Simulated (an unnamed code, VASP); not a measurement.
# Al27N26 (V_N): VASP beside the unnamed code, part 2 of 2

One calculation is typed for both programs; each brings its own data sets. How far apart do they land? Of the first pair: The structure shown is the start of the unnamed-code relaxation below; VASP solves that cell, so the two are compared at the walk's first step.

VASP 6.6.1 and the unnamed code.

So far: The structure; the unnamed code: relaxation, r2SCAN.

## 3. VASP: single point, r2SCAN, start cell, pair 1

Level of this step: r2SCAN; plane waves and PAW (Al, N) (VASP).

The same cell, functional and mesh now go to VASP, with its own data sets.

Lines of VASP's logs that name or quote its potential files are left out.

Contents of INCAR:

```
SYSTEM = Al27N26
PREC = Accurate
ENCUT = 580
EDIFF = 1E-06
NELM = 120
ISMEAR = 0
SIGMA = 0.01
LREAL = Auto
ALGO = Normal
METAGGA = R2SCAN
LASPH = .TRUE.
NELECT = 212
NBANDS = 144
LORBIT = 11
LWAVE = .FALSE.
LCHARG = .FALSE.
ISIF = 2
ISYM = 0
GGA_COMPAT = .FALSE.
EFERMI = MIDGAP
LMIXTAU = .TRUE.
NCORE = 2
```

Contents of POSCAR:

```
Al27N26
1.0
    0.0000000000      6.5546377405      6.5546377405
    6.5546377405      0.0000000000      6.5546377405
    6.5546377405      6.5546377405      0.0000000000
Al N
27 26
Direct
    0.0038947995      0.0020509143      0.0002781237
    0.9993065216      0.9971951921      0.3304068944
    0.9945582805      0.0050275090      0.6656057394
    0.0038009728      0.3345365658      0.0013561390
    0.9951753245      0.3365278277      0.3375673969
    0.0046717303      0.3274210696      0.6678528507
    0.0049483284      0.6677095933      0.9942961760
    0.9960563801      0.6661875412      0.3395836792
    0.9997890044      0.6722592727      0.6614872052
    0.3370257957      0.9957257745      0.9966773145
    0.3292302466      0.9965932518      0.3362079015
    0.3384838473      0.0016897959      0.6648915123
    0.3373547231      0.3323857223      0.9941972384
    0.3290682240      0.3326565230      0.3321077512
    0.3323293500      0.3275463244      0.6706244760
    0.3300532517      0.6632849399      0.0059581477
    0.3322309464      0.6674564901      0.3281838883
    0.3338318740      0.6670852262      0.6608534554
    0.6614896462      0.0053523934      0.9987454684
    0.6692471306      0.9934227486      0.3349560398
    0.6640250266      0.0022001979      0.6620773980
    0.6724194646      0.3331616615      0.9950309992
    0.6618810485      0.3362079778      0.3378382739
    0.6709191528      0.3276394646      0.6655643184
    0.6625829179      0.6728930224      0.9994021027
    0.6684531889      0.6714080433      0.3324367549
    0.6656369387      0.6610104435      0.6711894958
    0.0875153628      0.0840628455      0.0846262634
    0.0810589419      0.0790808006      0.4173194779
    0.0858341105      0.0772005289      0.7537817795
    0.0894928176      0.4165203491      0.0792899655
    0.0887859136      0.4126347797      0.4135905915
    0.0803890346      0.4179947250      0.7556274193
    0.0883092282      0.7442946801      0.0831443356
    0.0849519107      0.7437961018      0.4171469284
    0.0781030196      0.7514073538      0.7551936806
    0.4130535671      0.0896411859      0.0829119047
    0.4165363683      0.0882707821      0.4175977542
    0.4168497342      0.0894684074      0.7473685341
    0.4162176627      0.4211918506      0.0774739993
    0.4128968079      0.4218788451      0.7520868727
    0.4189813547      0.7449407875      0.0881311863
    0.4197463855      0.7543268897      0.4118333624
    0.4138897690      0.7528383254      0.7545746532
    0.7512328972      0.0875356538      0.0840970198
    0.7558197258      0.0803886532      0.4128296036
    0.7451097518      0.0813818431      0.7515418388
    0.7557983669      0.4161480173      0.0784173772
    0.7530130871      0.4183801010      0.4101198428
    0.7516789936      0.4171965879      0.7540263392
    0.7549689542      0.7463225572      0.0795938724
    0.7501555684      0.7485068122      0.4120894406
    0.7509272358      0.7554480043      0.7448982222
```

Contents of KPOINTS:

```
Points of the shifted mesh
1
Reciprocal
 0.2500000000  0.2500000000  0.2500000000 1
```

The projector-augmented-wave data sets are Al and N (PBE family, release 64).

On the command line:

```console
mpirun -np 8 vasp_std
```

Numbers of over 12 decimals in the logs are rounded to 6 here.

Output:

```text
[banner, memory and clock lines left out]
running    8 mpi-ranks, on    1 nodes
[...]
|                                                                             |
|               ----> ADVICE to this user running VASP <----                  |
|                                                                             |
|     You enforced a specific xc type in the INCAR file but a different       |
|     [... a line on the potential file left out ...]
|     I HOPE YOU KNOW WHAT YOU ARE DOING!                                     |
|                                                                             |

 LDA part: xc-table for (None), standard interpolation
 POSCAR, INCAR and KPOINTS ok, starting setup
[...]
entering main loop
       N       E                     dE             d eps       ncg     rms          rms(c)
DAV:   1     0.848385861055E+03    0.84839E+03   -0.10806E+05   288   0.150E+03
DAV:   2    -0.496276544515E+03   -0.13447E+04   -0.12875E+04   360   0.292E+02
DAV:   3    -0.604542879233E+03   -0.10827E+03   -0.10717E+03   352   0.901E+01
DAV:   4    -0.606275994472E+03   -0.17331E+01   -0.17269E+01   336   0.121E+01
DAV:   5    -0.606307479776E+03   -0.31485E-01   -0.31467E-01   360   0.154E+00BRMIX: very serious problems
 the old and the new charge density differ
 old charge density:   211.00000 new  212.00000
    0.465E+01
DAV:   6    -0.504485069253E+03    0.10182E+03   -0.24771E+02   328   0.345E+01    0.204E+01
DAV:   7    -0.485214762883E+03    0.19270E+02   -0.10175E+01   320   0.994E+00    0.119E+01
DAV:   8    -0.505918121985E+03   -0.20703E+02   -0.20826E+01   328   0.120E+01    0.711E+00
DAV:   9    -0.486629586015E+03    0.19289E+02   -0.80655E+00   304   0.772E+00    0.220E+00
[...]
DAV:  23    -0.488567667245E+03    0.12487E-05   -0.21385E-06   200   0.554E-03    0.142E-03
DAV:  24    -0.488567668646E+03   -0.14008E-05   -0.85393E-07   176   0.373E-03    0.102E-03
DAV:  25    -0.488567668831E+03   -0.18514E-06   -0.12255E-07   168   0.139E-03
   1 F= -.48856767E+03 E0= -.48856767E+03  d E =-.204877-140
```

Hardware: 8 MPI ranks of AMD EPYC 7R43 (Zen 3), shared host.

OUTCAR, selected parts (step 3):

```text
  Total       13.4474294     14.5510180     14.4177350     -0.0717216      1.8440031     -0.8623561
  in kB       38.2537290     41.3930932     41.0139448     -0.2040254      5.2456118     -2.4531333
  external PRESSURE =      40.2202556 kB  Pullay stress =       0.0000000 kB

 POSITION                                       TOTAL-FORCE (eV/Angst)
 -----------------------------------------------------------------------------------
      0.01527      0.02735      0.03897        -0.441741      0.048133     -1.038434
      8.70195      8.71579     13.08635         0.238431      0.509836      0.314432
      4.39576     10.88177      6.55192        -0.388173      0.961304     -0.589064
      2.20165      0.03380      2.21768         0.257667     -0.093534     -0.231172
      4.41845      8.73565      8.72883        -1.619826     -0.169604      0.623100
      6.52366      4.40816      2.17675         0.052885      0.076431      0.685138
     10.89385      6.54969      4.40903         0.575863      0.477550     -0.799213
      6.59247      8.75464     10.89541        -1.978441     -0.092173      0.388650
      8.74223     10.88906     10.95967         0.288462      1.137121     -0.563889
     13.05948      8.74194      8.73570         0.787814      0.292528      0.327209
      8.73603      4.36171      8.69029         0.573438     -0.236405      1.297287
      4.36920      6.57676      2.22972         0.174617     -0.636574     -0.603057
      8.69527      8.72784      4.38991         1.369861      0.044282      0.140463
      4.35729      4.33377      4.33737         0.008039     -0.023194      1.316498
[...]
-----------------------------------------------------------------------------------
    total drift:                                0.001533      0.030114     -0.032882

  FREE ENERGIE OF THE ION-ELECTRON SYSTEM (eV)
  ---------------------------------------------------
  free  energy   TOTEN  =      -488.5676688308 eV

  energy  without entropy=     -488.5676688308  energy(sigma->0) =     -488.56766883

[... 2 further parts left out ...]
[key lines of the parts left out:]
E-fermi :  10.2383
```

The cell is charged against a uniform background.

The run ends at a pressure of 4.02 GPa, with forces up to 2.5 eV/Å.

## 4. Side by side

Known differences besides the potentials themselves: VASP keeps PBE cores, the unnamed code makes them for the functional; fixed occupations in the unnamed code, narrow Gaussian smearing in VASP; the cutoff is 500 eV in the unnamed code and 580 eV in VASP (PREC = Accurate, projectors in real space). Total energies have different zeros and are not compared.

Forces on 9 of the 53 atoms, those with the largest forces and the largest differences (eV/Å; atoms numbered as in POSCAR):

| atom | unnamed code x, y, z | VASP x, y, z |
| --- | --- | --- |
| Al5 | -1.596, -0.177, 0.620 | -1.620, -0.170, 0.623 |
| Al8 | -1.979, -0.087, 0.388 | -1.978, -0.092, 0.389 |
| Al11 | 0.571, -0.230, 1.277 | 0.573, -0.236, 1.297 |
| Al15 | 0.585, -0.911, 2.250 | 0.600, -0.914, 2.259 |
| Al17 | -0.150, 1.836, -0.841 | -0.129, 1.850, -0.840 |
| Al26 | -1.647, -0.895, -0.986 | -1.654, -0.899, -1.004 |
| N32 | 1.589, -0.940, -1.653 | 1.605, -0.946, -1.659 |
| N36 | -1.146, -0.860, 1.331 | -1.155, -0.867, 1.341 |
| N38 | -1.519, 0.319, -0.921 | -1.531, 0.323, -0.929 |

The forces differ by 7.7 meV/Å r.m.s., which is 1.0 % of the r.m.s. force of 0.776 eV/Å (both taken over all components). The cell carries a charge of -1 e against a uniform background, so its pressure also hangs on how the neutralising background is counted, and in a defect's cell a gap may be the spacing between its levels.

## 5. The unnamed code: relaxation, r2SCAN

This run makes the geometry at which the two programs are then compared.

The structure compared here is the end of the unnamed-code relaxation.

This is the run of step 2 again, met here at its other cell.

## 6. VASP: single point, r2SCAN, relaxed atoms in a fixed cell, pair 2

The same cell, functional and mesh now go to VASP, with its own data sets.

INCAR is that of step 3.

Contents of POSCAR:

```
Al27N26
1.0
    0.0000000000      6.5546377500      6.5546377500
    6.5546377500      0.0000000000      6.5546377500
    6.5546377500      6.5546377500      0.0000000000
Al N
27 26
Direct
    0.0004443780      0.9991195574      0.9993382556
    0.0005883754      0.9992928531      0.3326925194
    0.9994418720      0.0002080034      0.6662945174
    0.0006393956      0.3326810369      0.9996808273
    0.0008950686      0.3321776644      0.3323404053
    0.0013462621      0.3329425967      0.6660218117
    0.0011024278      0.6666479014      0.0000303271
    0.0037634120      0.6640294067      0.3340111966
    0.0014268524      0.6661784624      0.6675544307
    0.3337054596      0.9993174916      0.9995947065
    0.3337244909      0.9986846033      0.3326489565
    0.3321431765      0.0020632429      0.6643987191
    0.3333516656      0.3321773243      0.9998993740
    0.3240828348      0.3555074951      0.3230597112
    0.3567392689      0.3287038291      0.6582732671
    0.3351221434      0.6639522949      0.0027236211
    0.3284928438      0.6531331199      0.3275600212
    0.3334579810      0.6672064233      0.6655896972
    0.6673894689      0.0001829667      0.9983581937
    0.6654272496      0.0020619826      0.3310977579
    0.6648381431      0.0036827756      0.6637955498
    0.6670905392      0.3329066998      0.0002954848
    0.6591396494      0.3287054531      0.3558382316
    0.6649702725      0.3350936685      0.6639973397
    0.6685683034      0.6661790824      0.0003631038
    0.6666792676      0.6671898041      0.3323762866
    0.6670524132      0.6674277452      0.6659179531
    0.0839620667      0.0828315693      0.0829481324
    0.0841092485      0.0825358581      0.4160124349
    0.0827724151      0.0832064987      0.7499151988
    0.0839315405      0.4162611849      0.0828795998
    0.0759368941      0.4146559849      0.4196250550
    0.0924123388      0.4152972998      0.7449211473
    0.0842471585      0.7501520057      0.0831360252
    0.0787557923      0.7527455651      0.4216954820
    0.0835988520      0.7508500033      0.7509122246
    0.4170849075      0.0825594808      0.0830407295
    0.4143339519      0.0921452887      0.4133533465
    0.4141034249      0.0793715769      0.7524377092
    0.4207927296      0.4145626885      0.0748886086
    0.4152541555      0.4206984374      0.7557388000
    0.4226235314      0.7527777582      0.0777756838
    0.4156125188      0.7450283811      0.4144715702
    0.4168200785      0.7519548652      0.7482838778
    0.7510554405      0.0831440513      0.0816326333
    0.7534258683      0.0793240704      0.4130697097
    0.7503719354      0.0840905613      0.7493103037
    0.7459073156      0.4153440420      0.0914027292
    0.7567708848      0.4205716532      0.4143094935
    0.7515089760      0.4170748229      0.7504593773
    0.7519299538      0.7507780152      0.0825717605
    0.7493385741      0.7519828578      0.4157072856
    0.7514967704      0.7500951449      0.7504379450
```

KPOINTS is that of step 3.

On the command line:

```console
mpirun -np 8 vasp_std
```

Output:

```text
[banner, memory and clock lines left out]
running    8 mpi-ranks, on    1 nodes
[...]
[... a notice as in an earlier step ...]

 LDA part: xc-table for (None), standard interpolation
 POSCAR, INCAR and KPOINTS ok, starting setup
[...]
entering main loop
       N       E                     dE             d eps       ncg     rms          rms(c)
DAV:   1     0.845968759638E+03    0.84597E+03   -0.10803E+05   288   0.150E+03
DAV:   2    -0.498249234258E+03   -0.13442E+04   -0.12835E+04   368   0.292E+02
DAV:   3    -0.605324892215E+03   -0.10708E+03   -0.10611E+03   344   0.901E+01
DAV:   4    -0.607006358307E+03   -0.16815E+01   -0.16763E+01   344   0.120E+01
DAV:   5    -0.607034541422E+03   -0.28183E-01   -0.28170E-01   352   0.149E+00BRMIX: very serious problems
 the old and the new charge density differ
 old charge density:   211.00000 new  212.00000
    0.460E+01
DAV:   6    -0.506457422393E+03    0.10058E+03   -0.23254E+02   336   0.342E+01    0.204E+01
DAV:   7    -0.486960907922E+03    0.19497E+02   -0.97328E+00   320   0.984E+00    0.117E+01
DAV:   8    -0.507957781142E+03   -0.20997E+02   -0.19686E+01   328   0.120E+01    0.706E+00
DAV:   9    -0.485736649936E+03    0.22221E+02   -0.11082E+01   304   0.100E+01    0.108E+00
[...]
DAV:  18    -0.490558929973E+03   -0.16511E-02   -0.52143E-04   304   0.946E-02    0.186E-02
DAV:  19    -0.490558956453E+03   -0.26480E-04   -0.50825E-05   336   0.233E-02    0.879E-03
DAV:  20    -0.490558957335E+03   -0.88286E-06   -0.71083E-06   336   0.859E-03
   1 F= -.49055896E+03 E0= -.49055896E+03  d E =0.000000E+00
```

OUTCAR, selected parts (step 6):

```text
  Total        9.7079287     12.8575790      9.7283076      0.6019876      0.6036245     -1.9644715
  in kB       27.6160194     36.5757891     27.6739912      1.7124663      1.7171230     -5.5883068
  external PRESSURE =      30.6219333 kB  Pullay stress =       0.0000000 kB

 POSITION                                       TOTAL-FORCE (eV/Angst)
 -----------------------------------------------------------------------------------
     13.09917      6.55321      6.55178         0.002819      0.004326     -0.000109
      8.73068      2.18454      6.55386         0.001193     -0.010475     -0.003222
      4.36868     10.91830      6.55234         0.004218      0.010570     -0.006992
      8.73315      6.55674      2.18479        -0.006623      0.006930     -0.005854
      4.35568      2.18424      2.18317        -0.010213      0.000167     -0.000600
      6.54785      4.37436      2.19114        -0.008535     -0.003709     -0.017470
      4.36983      0.00742      4.37686         0.009180     -0.009106      0.002687
      6.54179      2.21399      4.37714        -0.008867     -0.013323     -0.010889
      8.74214      4.38493      4.37591         0.013962     -0.003788     -0.007786
     13.10215      8.73930      8.73748        -0.007093     -0.008558     -0.001345
      8.72641      4.36784      8.73346         0.002230     -0.003984      0.003526
      4.36842      6.53197      2.19060         0.000596      0.014573     -0.003813
      8.73128      8.73898      4.36230        -0.003144     -0.000661     -0.003140
      4.44776      4.24178      4.45447        -0.012906      0.010121     -0.008233
[...]
-----------------------------------------------------------------------------------
    total drift:                               -0.021002     -0.036404     -0.017223

  FREE ENERGIE OF THE ION-ELECTRON SYSTEM (eV)
  ---------------------------------------------------
  free  energy   TOTEN  =      -490.5589573354 eV

  energy  without entropy=     -490.5589573354  energy(sigma->0) =     -490.55895734

[... 2 further parts left out ...]
[key lines of the parts left out:]
E-fermi :   9.8214
```

The run ends at a pressure of 3.06 GPa, with forces up to 0.021 eV/Å.

## 7. Side by side

Compared:

| quantity | unnamed code | VASP | difference |
| --- | --- | --- | --- |
| gap on the k mesh (eV) | 1.087 | 1.083 | +0.004 |

The largest component of a force difference here is 11 meV/Å. A gap on the mesh is an upper bound, since the band edges may lie between its points. The cell carries a charge of -1 e against a uniform background, so its pressure also hangs on how the neutralising background is counted, and in a defect's cell a gap may be the spacing between its levels.

## 8. Outcome

```
r.m.s. force difference (single point, r2SCAN, start cell, pair 1)                            : 1.00 % of the r.m.s. force
difference in gap on the k mesh (single point, r2SCAN, relaxed atoms in a fixed cell, pair 2) : 0.0043 eV
```

What this shows: The r.m.s. force difference is 1.00 % of the r.m.s. force (single point, r2SCAN, start cell, pair 1), within the 3 % picked in this series as the mark of a large difference. VASP runs on this material, other cells and data sets included, that failed, so that no pair exists: single point, r2SCAN (timeout). How closely two codes agree says nothing of how well the functional describes the real material.

[Lines on the potential files, build, host, timing and source positions are cut from VASP's logs without a mark.]

[Logs are printed without paths, hosts, clocks, repeated set-up lines and the standing remarks that a program may print on its own settings, such as how far it seeks lower states.]

[Hosts, paths, dates, database ids (printed as entryN), source tags and the programs' standing remarks are cut or masked in the printed files.]

[VASP runs that did not converge can be left out without a line of their own.]
